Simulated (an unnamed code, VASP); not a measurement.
# Cross-check of Si113Ge28 (amorphous Si0.8Ge0.2) between VASP and the unnamed code, part 2 of 2

Aim: how closely do two programs agree when they are given the same cell, functional and k mesh? Of the first pair: The structure shown is the start of the unnamed-code relaxation below; VASP solves that cell, so the two are compared at the walk's first step.

VASP 6.6.1 and the unnamed code.

So far. Step 3 (VASP: single point, LDA, start cell, pair 1): The run ends at a pressure of -0.94 GPa, with forces up to 0.15 eV/Å.

### 4. Comparison

Known differences besides the potentials themselves: the two LDA forms differ slightly; the cutoff is 420 eV in the unnamed code and 410 eV in VASP (PREC = Accurate, projectors in real space); VASP's log shows a relativistic correction to its local exchange, the unnamed code's none. Total energies have different zeros and are not compared.

Forces on 10 of the 141 atoms, those with the largest forces and the largest differences (eV/Å; atoms numbered as in POSCAR):

```
 atom         unnamed x, y, z            VASP x, y, z
  Si3   -0.113, 0.055, -0.084   -0.112, 0.051, -0.082
 Si14    -0.105, 0.103, 0.010    -0.107, 0.101, 0.012
 Si45    0.078, -0.107, 0.056    0.079, -0.105, 0.055
 Si46    0.000, -0.038, 0.038    0.005, -0.032, 0.036
 Si55  -0.026, -0.071, -0.034  -0.034, -0.072, -0.027
 Si63    0.120, -0.008, 0.059    0.119, -0.009, 0.060
 Si68     0.122, 0.022, 0.058     0.124, 0.019, 0.060
 Si91   -0.135, 0.044, -0.026   -0.132, 0.043, -0.026
Si113  -0.118, -0.047, -0.056  -0.118, -0.048, -0.052
Ge124    0.032, -0.012, 0.013    0.024, -0.011, 0.007
```

The forces differ by 2.4 meV/Å r.m.s., which is 4.6 % of the r.m.s. force of 0.051 eV/Å (both taken over all components).

### 5. The unnamed code: relaxation, LDA

This run makes the geometry at which the two programs are then compared.

The structure compared here is the end of the unnamed-code relaxation.

This is the run of step 2 again, met here at its other cell.

### 6. VASP: single point, LDA, relaxed atoms in a fixed cell, pair 2

The same cell, functional (in two slightly different forms), mesh and smearing now go to VASP, with its own data sets.

INCAR

```
SYSTEM = Si113Ge28
PREC = Accurate
ENCUT = 500
EDIFF = 1E-06
NELM = 120
ISMEAR = -1
SIGMA = 0.025
LREAL = Auto
ALGO = Normal
GGA = PW92
NBANDS = 520
LORBIT = 11
LWAVE = .FALSE.
LCHARG = .FALSE.
ISIF = 2
LASPH = .TRUE.
GGA_COMPAT = .FALSE.
EFERMI = MIDGAP
```

POSCAR

```
Si113Ge28
1.0
   14.2574300000     -0.1087200000      0.0287800000
   -0.1098100000     13.8980800000     -0.0163000000
    0.0290700000     -0.0163000000     14.3938100000
Si Ge
113 28
Direct
    0.0769400000      0.1298600000      0.3969200000
    0.1104600000      0.6484900000      0.4181600000
    0.5721500000      0.5948900000      0.5957300000
    0.0540800000      0.2840800000      0.3325800000
    0.7540600000      0.9304100000      0.2094800000
    0.4410500000      0.8431900000      0.9869700000
    0.9030400000      0.3326400000      0.2886000000
    0.0912400000      0.0947200000      0.7027100000
    0.3037300000      0.0809100000      0.9595900000
    0.1678800000      0.3270300000      0.2261400000
    0.3453700000      0.0921400000      0.8026600000
    0.4296100000      0.6282800000      0.3838500000
    0.8358000000      0.3595000000      0.5521700000
    0.3185900000      0.3760000000      0.9746800000
    0.1406600000      0.0525000000      0.9627600000
    0.1695000000      0.9250200000      0.1848600000
    0.6024600000      0.7790800000      0.6088500000
    0.7185000000      0.0559600000      0.3118600000
    0.2292500000      0.7555000000      0.5580900000
    0.6563800000      0.1963600000      0.2407700000
    0.1179900000      0.8227000000      0.4344400000
    0.1743600000      0.8083800000      0.0692800000
    0.8892400000      0.1049100000      0.8759200000
    0.9602800000      0.7161900000      0.6180400000
    0.4622200000      0.2082600000      0.2850700000
    0.4461400000      0.2843300000      0.6437800000
    0.5272500000      0.4934900000      0.3490100000
    0.9620500000      0.9848400000      0.6463000000
    0.2646800000      0.5777500000      0.2188100000
    0.6109600000      0.9351500000      0.5405100000
[... 105 atom lines left out ...]
    0.2648900000      0.5050300000      0.7249500000
    0.2366200000      0.6781000000      0.8833000000
    0.7057600000      0.9908200000      0.7730700000
    0.6869100000      0.2907000000      0.5959100000
    0.0770100000      0.6668100000      0.0637100000
    0.6862200000      0.3488200000      0.0038600000
```

KPOINTS

```
Automatic mesh
0
Gamma
1 1 1
0 0 0
```

PAW data sets: Si and Ge_d (LDA family, release 64).

On the command line:

```bash
> export OMP_NUM_THREADS=3
> mpirun -np 1 vasp_gam
```

Numbers of over 12 decimals in the logs are rounded to 6 here.

The program printed:

```text
[banner, memory and clock lines left out]
running    1 mpi-ranks, on    1 nodes
[...]
Offloading initialized ...    1 GPUs detected
[...]
[... a notice as in an earlier step ...]

 LDA part: xc-table for (Slater(with rela. corr.)+PW92), standard interpolation
 POSCAR, INCAR and KPOINTS ok, starting setup
[...]
entering main loop
       N       E                     dE             d eps       ncg     rms          rms(c)
DAV:   1     0.155470794772E+05    0.15547E+05   -0.28993E+05  1192   0.278E+03
DAV:   2     0.269003217286E+04   -0.12857E+05   -0.12427E+05  1040   0.775E+02
DAV:   3    -0.332439696656E+03   -0.30225E+04   -0.28328E+04  1216   0.244E+02
DAV:   4    -0.778662489576E+03   -0.44622E+03   -0.42317E+03  1304   0.936E+01
[...]
DAV:  15    -0.787739602786E+03   -0.96414E-05   -0.22006E-04  1416   0.305E-02    0.254E-02
DAV:  16    -0.787739602493E+03    0.29281E-06   -0.17638E-05  1168   0.157E-02    0.992E-03
DAV:  17    -0.787739602555E+03   -0.61824E-07   -0.52677E-06   824   0.975E-03
   1 F= -.78773960E+03 E0= -.78773713E+03  d E =-.494851E-02
```

From OUTCAR (step 6):

```text
  FREE ENERGIE OF THE ION-ELECTRON SYSTEM (eV)
  ---------------------------------------------------
  free  energy   TOTEN  =      -787.7396025551 eV

  energy  without entropy=     -787.7346540412  energy(sigma->0) =     -787.73712830
```

The run ends at a pressure of -0.75 GPa, with forces up to 0.033 eV/Å.

### 7. Comparison

What differs besides the data sets and the points named for the pairs above, as far as they apply: the cutoff is 420 eV in the unnamed code and 500 eV in VASP (PREC = Accurate, projectors in real space). Total energies have different zeros and are not compared.

The two programs side by side:

```
              quantity  unnamed  VASP  difference
        pressure (GPa)   -0.73  -0.75       +0.01
gap on the k mesh (eV)   0.241  0.241       0.000
```

The largest component of a force difference here is 9 meV/Å. A gap on the mesh is an upper bound, since the band edges may lie between its points.

### 8. What came out

```
r.m.s. force difference (single point, LDA, start cell, pair 1)                            : 2.4 meV/Å
difference in gap on the k mesh (single point, LDA, relaxed atoms in a fixed cell, pair 2) : 1.3e-4 eV
```

The r.m.s. force difference is 2.4 meV/Å (single point, LDA, start cell, pair 1), within the 12 meV/Å picked in this series as the mark of a large difference. Such differences can come from data sets, numerical settings and the points named under the comparisons, not from the functional's error against experiment.

[Lines on the potential files, build, host, timing and source positions are cut from VASP's logs without a mark.]

[Logs are printed without paths, hosts, clocks, repeated set-up lines and the standing remarks that a program may print on its own settings, such as how far it seeks lower states.]

[Hosts, paths, dates, database ids (printed as entryN), source tags and the programs' standing remarks are cut or masked in the printed files.]

[VASP runs that did not converge can be left out without a line of their own.]
